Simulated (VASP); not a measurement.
Data:

```xyz
18
Lattice="3.9036 0.0000 0.0000 0.0000 5.5205 0.0000 0.0000 0.0000 26.8768" Properties=species:S:1:pos:R:3 pbc="T T T"
Ca     0.0000     0.0000     8.7211
Ca     1.9518     2.7602    10.3986
Ca     0.0000     0.0000    12.5083
Ca     1.9518     2.7602    14.3685
Ca     0.0000     0.0000    16.4782
Ca     1.9518     2.7602    18.1557
F      1.9518     1.3076     8.5361
F      0.0000     1.3872    10.5205
F      0.0000     4.1333    10.5205
F      1.9518     4.2129     8.5361
F      1.9518     1.3819    12.4459
F      0.0000     1.3784    14.4309
F      0.0000     4.1421    14.4309
F      1.9518     4.1386    12.4459
F      1.9518     1.3730    16.3563
F      3.9036     1.4527    18.3407
F      0.0000     4.0678    18.3407
F      1.9518     4.1474    16.3563
```

Computed with PBE GGA, VASP's PBE PAW potentials (set 64) (plane waves; VASP). Run with PREC = Normal, LREAL = Auto, 450 eV cut-off, 5×4×1 Γ-centred mesh, Gaussian smearing of 0.050 eV, potentials Ca_sv F.

Problem. Predict the energy per atom (σ→0), band gap (on the k-mesh) with the smallest direct gap where there is one.

Solution. 
```json
{
  "band gap (on the k-mesh)": "5.68 eV",
  "smallest direct gap (on the k-mesh)": "5.68 eV",
  "energy per atom (σ→0)": "-5.696 eV/atom"
}
```

The absolute energy has meaning only against runs of the same code, potentials and settings.

The cell is a thin slab with vacuum, built from CaF2 (fluorite): (110) face.
